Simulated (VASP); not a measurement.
Computed with PBE GGA with D3 dispersion (Becke-Johnson damping), VASP's PBE PAW potentials (set 64) (plane waves; VASP).

VASP input:

**KPOINTS**
```
K-points
0
gamma
 11 11 3
0.5 0.5 0.5
```

### INCAR
```
SYSTEM = Re
PREC = Accurate; ENCUT = 300; LREAL = .FALSE.
LASPH = .TRUE.
EDIFF = 1E-6; NELM = 100; ALGO = Normal
LMAXMIX = 6
ISMEAR = 1; SIGMA = 0.05
GGA = PE; IVDW = 12
IBRION = 2; NSW = 50; ISIF = 3
EDIFFG = -0.01
LWAVE = .FALSE.; LCHARG = .FALSE.
```

### POSCAR
```
Re
1.0
  2.8070560000   0.0000000000   0.0000000000
 -1.4035280000   2.4309820000   0.0000000000
  0.0000000000   0.0000000000   9.0702510000
Re
4
Cart
  0.0000000000   0.0000000000   0.0000000000
  0.0000000000   0.0000000000   4.5351255000
 -0.0000014035   1.6206554770   2.2675627500
  1.4035294035   0.8103265230   6.8026882500
```

POTCAR, in this order: Re (PBE.64 set). Program: vasp_std.

At this cut-off the stress carries a Pulay error, which pulls relaxed volumes low. Energy and stress use the plane-wave basis of the starting cell. Unless said otherwise, spin-orbit coupling is left out, though it shifts the bands of the heavy elements here.

Problem. Estimate the energy per atom (σ→0), dispersion energy, volume per atom, band gap (on the k-mesh).

Solution. 
energy per atom (σ→0): -13069 meV/atom
dispersion energy: -2.647 eV
band gap (on the k-mesh): none (metal, semimetal or under 0.01 eV)
volume per atom: 14.57 Å^3/atom

File OSZICAR:
```
...
       N       E                     dE             d eps       ncg     rms          rms(c)
DAV:   1    -0.496275016150E+02   -0.10192E-02   -0.66276E-02  3888   0.731E+00    0.132E-01
DAV:   2    -0.496271545197E+02    0.34710E-03   -0.17993E-03  4638   0.515E-01    0.758E-02
DAV:   3    -0.496269907952E+02    0.16372E-03   -0.40765E-04  4952   0.248E-01    0.161E-02
DAV:   4    -0.496269935203E+02   -0.27251E-05   -0.50531E-05  4646   0.126E-01    0.139E-02
DAV:   5    -0.496269923603E+02    0.11600E-05   -0.54824E-06  2652   0.642E-02    0.869E-03
DAV:   6    -0.496269924431E+02   -0.82774E-07   -0.20623E-06  2198   0.241E-02
   7 F= -.52274487E+02 E0= -.52274132E+02  d E =-.881305E-03
```

The structure comes from a computed database's Re entry; how it stands against other phases isn't given here. This run relaxes it. Symmetry was kept, so distortions that lower it aren't found. The run is one of a series of settings (EDIFFG = -0.01, IBRION = 2, ISIF = 3, IVDW = 12, NSW = 50 against the base run), some of them coarse on purpose.
